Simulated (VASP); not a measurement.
# LuSb in VASP: notebook

LuSb is run at these levels: r2SCAN; tasks: single point.

Program: VASP 6.6.1. These are calculated values, not measurements. Logs are shortened: lines on timing, memory, paths and dates and some standing lists are left out, and cuts for length are marked.

### 1 The cell of the first run

The structure is cubic, space group F-43m (No. 216). The conventional cell has a = 6.804 Å, b = 6.804 Å, c = 6.804 Å, α = 90.00°, β = 90.00°, γ = 90.00°. Within 3.9 Å of Lu (site symmetry -43m) lie 4 Sb at 2.95 Å. Sb (site symmetry -43m) has 4 Lu at 2.95 Å within 3.9 Å.

### 2 Single point, r2SCAN

Input file POSCAR:

```
LuSb
1.0
    0.0000000000      3.4020389099      3.4020389099
    3.4020389099      0.0000000000      3.4020389099
    3.4020389099      3.4020389099      0.0000000000
Lu Sb
1 1
Direct
    0.0000000000      0.0000000000      0.0000000000
    0.2500000000      0.2500000000      0.2500000000
```

Input file INCAR.step1:

```
PREC = Accurate
ENCUT = 520
ISMEAR = 0
SIGMA = 0.01
LREAL = False
LASPH = True
NELM = 100
NBANDS = 22
GGA = PE
ALGO = Normal
EDIFF = 1E-4
LWAVE = True
LCHARG = False
```

Input file INCAR.step2:

```
PREC = Accurate
ENCUT = 520
EDIFF = 1E-7
ISMEAR = 0
SIGMA = 0.01
LREAL = False
LASPH = True
NELM = 100
ALGO = Normal
ISIF = 2
LWAVE = False
LCHARG = False
METAGGA = R2SCAN
LMIXTAU = True
NBANDS = 22
ISTART = 1
```

Input file KPOINTS:

```
Automatic mesh
0
Gamma
  6 6 6
```

Potentials or basis: VASP PAW PBE potentials, release 64 (Lu, Sb).

Run with:

```sh
$ cat potpaw_PBE.64/Lu/POTCAR potpaw_PBE.64/Sb/POTCAR > POTCAR
$ cp INCAR.step1 INCAR
$ mpirun -np 1 vasp_std > vasp.out
$ cp INCAR.step2 INCAR
$ mpirun -np 1 vasp_std > vasp.out
```

OUTCAR:

```text
PREC = Accurate
   ENCUT = 520
   EDIFF = 1E-7
   ISMEAR = 0
   LREAL = False
   LASPH = True
   NELM = 100
   ISIF = 2
   METAGGA = R2SCAN
   ISTART = 1

 ion  position               nearest neighbor table
   1  0.000  0.000  0.000-   2 2.95   2 2.95   2 2.95   2 2.95
   2  0.250  0.250  0.250-   1 2.95   1 2.95   1 2.95   1 2.95

  LATTYP: Found a face centered cubic cell.
 ALAT       =     6.8040778198

  Lattice vectors:

 A1 = (   0.0000000000,   3.4020389099,   3.4020389099)
 A2 = (   3.4020389099,   0.0000000000,   3.4020389099)
 A3 = (   3.4020389099,   3.4020389099,   0.0000000000)

Analysis of symmetry for initial positions (statically):
=====================================================================
 Subroutine PRICEL returns:
 Original cell was already a primitive cell.

 Routine SETGRP: Setting up the symmetry group for a
 face centered cubic supercell.

 Subroutine GETGRP returns: Found 24 space group operations
 (whereof 24 operations were pure point group operations)
 out of a pool of 48 trial point group operations.

The static configuration has the point symmetry T_d .

Analysis of symmetry for dynamics (positions and initial velocities):
=====================================================================
 Subroutine PRICEL returns:
 Original cell was already a primitive cell.

 Routine SETGRP: Setting up the symmetry group for a
 face centered cubic supercell.

 Subroutine GETGRP returns: Found 24 space group operations
 (whereof 24 operations were pure point group operations)
 out of a pool of 48 trial point group operations.

The dynamic configuration has the point symmetry T_d .

 Subroutine INISYM returns: Found 24 space group operations
 (whereof 24 operations are pure point group operations),
 and found     1 'primitive' translations

----------------------------------------------------------------------------------------

                                     Primitive cell

  volume of cell :      78.7495

  direct lattice vectors                    reciprocal lattice vectors
     0.000000000  3.402038910  3.402038910    -0.146970688  0.146970688  0.146970688
     3.402038910  0.000000000  3.402038910     0.146970688 -0.146970688  0.146970688
     3.402038910  3.402038910  0.000000000     0.146970688  0.146970688 -0.146970688

  length of vectors
     4.811209566  4.811209566  4.811209566     0.254560699  0.254560699  0.254560699

  position of ions in fractional coordinates (direct lattice)
     0.000000000  0.000000000  0.000000000
     0.250000000  0.250000000  0.250000000

  ion indices of the primitive-cell ions
   primitive index   ion index
                 1           1
                 2           2

----------------------------------------------------------------------------------------

 KPOINTS: Automatic mesh

Automatic generation of k-mesh.
 Grid dimensions read from file:
 generate k-points for:    6    6    6

 Generating k-lattice:

  Cartesian coordinates                     Fractional coordinates (reciprocal lattice)
    -0.024495115  0.024495115  0.024495115     0.166666667  0.000000000  0.000000000
     0.024495115 -0.024495115  0.024495115     0.000000000  0.166666667  0.000000000
     0.024495115  0.024495115 -0.024495115     0.000000000  0.000000000  0.166666667

  Length of vectors
     0.042426783  0.042426783  0.042426783

  Shift w.r.t. Gamma in fractional coordinates (k-lattice)
     0.000000000  0.000000000  0.000000000

 Subroutine IBZKPT returns following result:
 ===========================================

 Found     16 irreducible k-points:

 Following reciprocal coordinates:
            Coordinates               Weight
  0.000000  0.000000  0.000000      1.000000
  0.166667  0.000000  0.000000      8.000000
  0.333333  0.000000  0.000000      8.000000
  0.500000  0.000000  0.000000      4.000000
  0.166667  0.166667  0.000000      6.000000
  0.333333  0.166667  0.000000     24.000000
[... 8 lines left out ...]
 -0.333333  0.333333  0.166667     24.000000
 -0.333333  0.500000  0.166667     12.000000
   k-points           NKPTS =     16   k-points in BZ     NKDIM =     16   number of bands    NBANDS=     22
   number of dos      NEDOS =    301   number of ions     NIONS =      2
   total plane-waves  NPLWV =  46656
   dimension x,y,z NGX =    36 NGY =   36 NGZ =   36
   dimension x,y,z NGXF=    72 NGYF=   72 NGZF=   72
   ions per type =               1   1
   NGX,Y,Z   is equivalent  to a cutoff of  12.44, 12.44, 12.44 a.u.
   NGXF,Y,Z  is equivalent  to a cutoff of  24.88, 24.88, 24.88 a.u.
 SYSTEM =  unknown system
   PREC   = accura    normal or accurate (medium, high low for compatibility)
   ISTART =      1    job   : 0-new  1-cont  2-samecut
   ICHARG =      0    charge: 1-file 2-atom 10-const
   ISPIN  =      1    spin polarized calculation?
   LNONCOLLINEAR =      F non collinear calculations
   LSORBIT =      F    spin-orbit coupling
   LASPH  =      T    aspherical Exc in radial PAW
   ENCUT  =  520.0 eV  38.22 Ry    6.18 a.u.   8.95  8.95  8.95*2*pi/ulx,y,z
   NELM   =    100;   NELMIN=  2; NELMDL=  0     # of ELM steps
   EDIFF  = 0.1E-06   stopping-criterion for ELM
   LREAL  =      F    real-space projection
   EDIFFG = 0.1E-05   stopping-criterion for IOM
   NSW    =      0    number of steps for IOM
   IBRION =     -1    ionic relax: 0-MD 1-quasi-New 2-CG
   NFREE  =      0    steps in history (QN), initial steepest desc. (CG)
   ISIF   =      2    stress and relaxation
   ISYM   =      2    0-nonsym 1-usesym 2-fastsym
   POTIM  = 0.5000    time-step for ionic-motion
   TEBEG  =    0.0;   TEEND  =   0.0 temperature during run
   PSTRESS=    0.0 pullay stress
   NELECT =      30.0000    total number of electrons
   NUPDOWN=      -1.0000    fix difference up-down
   EMIN   =  10.00;   EMAX   =-10.00  energy-range for DOS
   EFERMI =   0.00;   METHOD = LEGACY
   ISMEAR =     0;   SIGMA  =   0.01  broadening in eV -4-tet -1-fermi 0-gaus
   EFERMI_NEDOS =   21; number of points for ismear=-14 and -15
   IALGO  =     38    algorithm
   IMIX   =      4    mixing-type and parameters
     AMIX     =   0.40;   BMIX     =  1.00
     AMIX_MAG =   1.60;   BMIX_MAG =  1.00
  volume/ion in A,a.u.               =      39.37       265.71
  Fermi-wavevector in a.u.,A,eV,Ry     =   1.186768  2.242667 19.162707  1.408419
  Thomas-Fermi vector in A             =   2.322934
   LORBIT       =      0    0 simple, 1 ext, 2 COOP (PROOUT), +10 PAW based schemes
   METAGGA = R2SCAN    functional components
   LHFCALC =     F    Hartree Fock is set to
   AEXX    =    0.0000 exact exchange contribution
   IVDW    =     0    specifies the selected vdW correction
   LEPSILON=     F    determine dielectric tensor
   LRPA    =     F    only Hartree local field effects (RPA)
 non-spin polarized calculation
 Gauss-broadening in eV      SIGMA  =   0.01
  energy-cutoff  :      520.00
  volume of cell :       78.75
 maximum number of plane-waves:      2138
   NGX = 17   NGY = 17   NGZ = 17

 number of electron      30.0000005 magnetization

 Free energy of the ion-electron system (eV)
  ---------------------------------------------------
  ext. energy  EPLUGINS =         0.00000000
  ---------------------------------------------------
  free energy    TOTEN  =       -65.18532540 eV

  energy without entropy =      -65.18532540  energy(sigma->0) =      -65.18532540

 E-fermi :   1.3391     XC(G=0):  -8.9884

 val. band max:        1.1881259121   @ k =   0.5000   0.5000   0.0000
 cond. band min:       3.0223382947   @ k =   0.5000   0.5000   0.0000
 fundamental gap:      1.8342123825
 Fermi energy:         1.3390958388

 k-point     1 :       0.0000    0.0000    0.0000
  band No.  band energies     occupation
      1     -56.3051      2.00000
      2     -26.2925      2.00000
      3     -26.2923      2.00000
      4     -26.2923      2.00000
      5      -7.2442      2.00000
      6      -3.4394      2.00000
[... 14 lines left out ...]
     21       8.3419      0.00000
     22       9.0396      0.00000

 k-point     2 :       0.1667    0.0000    0.0000
  band No.  band energies     occupation
      1     -56.3050      2.00000
      2     -26.2974      2.00000
      3     -26.2932      2.00000
      4     -26.2931      2.00000
      5      -7.0797      2.00000
      6      -3.4393      2.00000
[... 14 lines left out ...]
     21       8.1127      0.00000
     22       8.7311      0.00000

 k-point     3 :       0.3333    0.0000    0.0000
  band No.  band energies     occupation
      1     -56.3048      2.00000
      2     -26.3074      2.00000
      3     -26.2948      2.00000
      4     -26.2947      2.00000
      5      -6.7136      2.00000
      6      -3.4381      2.00000
[... 14 lines left out ...]
     21       7.0486      0.00000
     22       9.2666      0.00000

 k-point     4 :       0.5000    0.0000    0.0000
  band No.  band energies     occupation
      1     -56.3048      2.00000
      2     -26.3124      2.00000
      3     -26.2956      2.00000
      4     -26.2954      2.00000
      5      -6.5062      2.00000
      6      -3.4379      2.00000
[... 14 lines left out ...]
     21       6.5812      0.00000
     22      10.7035      0.00000

 k-point     5 :       0.1667    0.1667    0.0000
  band No.  band energies     occupation
      1     -56.3050      2.00000
      2     -26.2975      2.00000
      3     -26.2942      2.00000
      4     -26.2941      2.00000
      5      -7.0240      2.00000
      6      -3.4397      2.00000
[... 217 lines left out ...]
 k-point    14 :       0.5000    0.3333    0.1667
  band No.  band energies     occupation
      1     -56.3047      2.00000
      2     -26.3088      2.00000
      3     -26.2999      2.00000
      4     -26.2970      2.00000
      5      -6.4538      2.00000
      6      -3.4453      2.00000
[... 14 lines left out ...]
     21       8.3212      0.00000
     22       9.0914      0.00000

 k-point    15 :      -0.3333    0.3333    0.1667
  band No.  band energies     occupation
      1     -56.3047      2.00000
      2     -26.3103      2.00000
      3     -26.3016      2.00000
      4     -26.2981      2.00000
      5      -6.3100      2.00000
      6      -3.4493      2.00000
[... 14 lines left out ...]
     21       8.5244      0.00000
     22       9.8325      0.00000

 k-point    16 :      -0.3333    0.5000    0.1667
  band No.  band energies     occupation
      1     -56.3047      2.00000
      2     -26.3111      2.00000
      3     -26.3015      2.00000
      4     -26.2997      2.00000
      5      -6.2396      2.00000
      6      -3.4514      2.00000
[... 14 lines left out ...]
     21       9.5812      0.00000
     22       9.6469      0.00000

------------------------ aborting loop because EDIFF is reached ----------------------------------------

  FORCE on cell =-STRESS in cart. coord.  units (eV):
  Direction    XX          YY          ZZ          XY          YZ          ZX
  --------------------------------------------------------------------------------------
  -------------------------------------------------------------------------------------
  Total        0.0911931      0.0911931      0.0911931      0.0000000     -0.0000000     -0.0000000
  in kB        1.8553443      1.8553443      1.8553443      0.0000000     -0.0000000     -0.0000000
  external PRESSURE =       1.8553443 kB  Pullay stress =       0.0000000 kB

 VOLUME and BASIS-vectors are now :
 -----------------------------------------------------------------------------
  energy-cutoff  :      520.00
  volume of cell :       78.75
      direct lattice vectors                 reciprocal lattice vectors
     0.000000000  3.402038910  3.402038910    -0.146970688  0.146970688  0.146970688
     3.402038910  0.000000000  3.402038910     0.146970688 -0.146970688  0.146970688
     3.402038910  3.402038910  0.000000000     0.146970688  0.146970688 -0.146970688

 POSITION                                       TOTAL-FORCE (eV/Angst)
 -----------------------------------------------------------------------------------
      0.00000      0.00000      0.00000         0.000000      0.000000      0.000000
      1.70102      1.70102      1.70102        -0.000000     -0.000000     -0.000000
 -----------------------------------------------------------------------------------
    total drift:                               -0.000000     -0.000000     -0.000000

  FREE ENERGIE OF THE ION-ELECTRON SYSTEM (eV)
  ---------------------------------------------------
  free  energy   TOTEN  =       -65.1853253996 eV

  energy  without entropy=      -65.1853253996  energy(sigma->0) =      -65.18532540
```

Wall time 3.8 min (1 thread of AMD EPYC 7R13, shared host); peak memory 0.21 GiB.

Results:

* Free energy: -65.1853 eV
* Pressure: 0.2 GPa
* Band gap on the k mesh: 1.83 eV

Levels at points of the mesh, in eV from the valence-band top:
```csv
k point,band 13,band 14,band 15,band 16,band 17,band 18
"(0.00, 0.00, 0.00)",-0.37,-0.37,-0.37,3.44,3.61,3.61
"(0.50, 0.00, 0.00)",-2.07,-0.16,-0.16,3.26,3.86,3.86
"(0.50, 0.50, 0.00)",-2.20,0.00,0.00,1.83,2.93,4.38
```

Caveat: the structure was generated, so it needn't be the stable form of LuSb; the PAW data sets were made with another functional, which shifts forces and pressure a little; spin-orbit coupling is left out, which moves the levels of the heavy elements. A k mesh can miss the band edges.

### 3 Single point, r2SCAN (strain +1.5%)

Input file POSCAR:

```
LuSb
1.0
    0.0000000000      3.4530694935      3.4530694935
    3.4530694935      0.0000000000      3.4530694935
    3.4530694935      3.4530694935      0.0000000000
Lu Sb
1 1
Direct
    0.0000000000      0.0000000000      0.0000000000
    0.2500000000      0.2500000000      0.2500000000
```

Input file INCAR.step1:

```
SYSTEM = LuSb
PREC     = Accurate       ! precision mode
ENCUT    = 520            ! plane-wave cutoff, eV
ISMEAR   = 0              ! smearing method
SIGMA    = 0.01           ! smearing width, eV
LREAL    = .FALSE.        ! projectors in reciprocal space
LASPH    = .TRUE.         ! aspherical terms in the spheres
NELM     = 60             ! most SCF steps
NBANDS   = 22             ! bands
GGA      = PE             ! functional
ALGO     = Normal         ! electronic algorithm
EDIFF    = 1E-4           ! SCF threshold, eV
LWAVE    = .TRUE.         ! write WAVECAR
LCHARG   = .FALSE.        ! write CHGCAR
```

Input file INCAR.step2:

```
SYSTEM = LuSb
PREC     = Accurate       ! precision mode
ENCUT    = 520            ! plane-wave cutoff, eV
EDIFF    = 1E-6           ! SCF threshold, eV
ISMEAR   = 0              ! smearing method
SIGMA    = 0.01           ! smearing width, eV
LREAL    = .FALSE.        ! projectors in reciprocal space
LASPH    = .TRUE.         ! aspherical terms in the spheres
NELM     = 60             ! most SCF steps
ALGO     = Normal         ! electronic algorithm
ISIF     = 2              ! what is computed and relaxed
LWAVE    = .FALSE.        ! write WAVECAR
LCHARG   = .TRUE.         ! write CHGCAR
METAGGA  = R2SCAN         ! meta-GGA
LMIXTAU  = .TRUE.       
LELF     = .TRUE.         ! ELF
LVHAR    = .TRUE.       
NBANDS   = 22             ! bands
ISTART   = 1
```

Input file KPOINTS:

```
Automatic mesh
0
G
  6 6 6
  0 0 0
```

Potentials or basis: VASP PAW PBE potentials, release 64 (Lu, Sb).

Run with:

```sh
$ cat potpaw_PBE.64/Lu/POTCAR potpaw_PBE.64/Sb/POTCAR > POTCAR
$ cp INCAR.step1 INCAR
$ mpirun -np 1 vasp_std > vasp.out
$ cp INCAR.step2 INCAR
$ mpirun -np 1 vasp_std > vasp.out
```

Run time: 3.3 min. Hardware: 1 thread of AMD EPYC 7R13, shared host; peak memory 0.21 GiB.

Results (log left out):

| Item | Value |
| --- | --- |
| Free energy | -65.1704 eV |
| Pressure | -1.6 GPa |
| Band gap on the k mesh | 1.89 eV |

Levels at points of the mesh, in eV from the valence-band top:
| k point | band 12 | band 13 | band 14 | band 15 | band 16 | band 17 | band 18 | band 19 |
| --- | --- | --- | --- | --- | --- | --- | --- | --- |
| (0.00, 0.00, 0.00) | -4.72 | -0.32 | -0.32 | -0.32 | 3.24 | 3.56 | 3.56 | 6.99 |
| (0.50, 0.00, 0.00) | -4.73 | -1.98 | -0.13 | -0.13 | 3.19 | 3.79 | 3.79 | 4.97 |
| (0.50, 0.50, 0.00) | -4.73 | -2.10 | 0.00 | 0.00 | 1.89 | 2.86 | 4.29 | 4.32 |

Caveat: the cell differs from its parent crystal (strain +1.5%); the structure was generated, so it needn't be the stable form of LuSb; the PAW data sets were made with another functional, which shifts forces and pressure a little; spin-orbit coupling is left out, which moves the levels of the heavy elements.

[end of part 1 of 2]
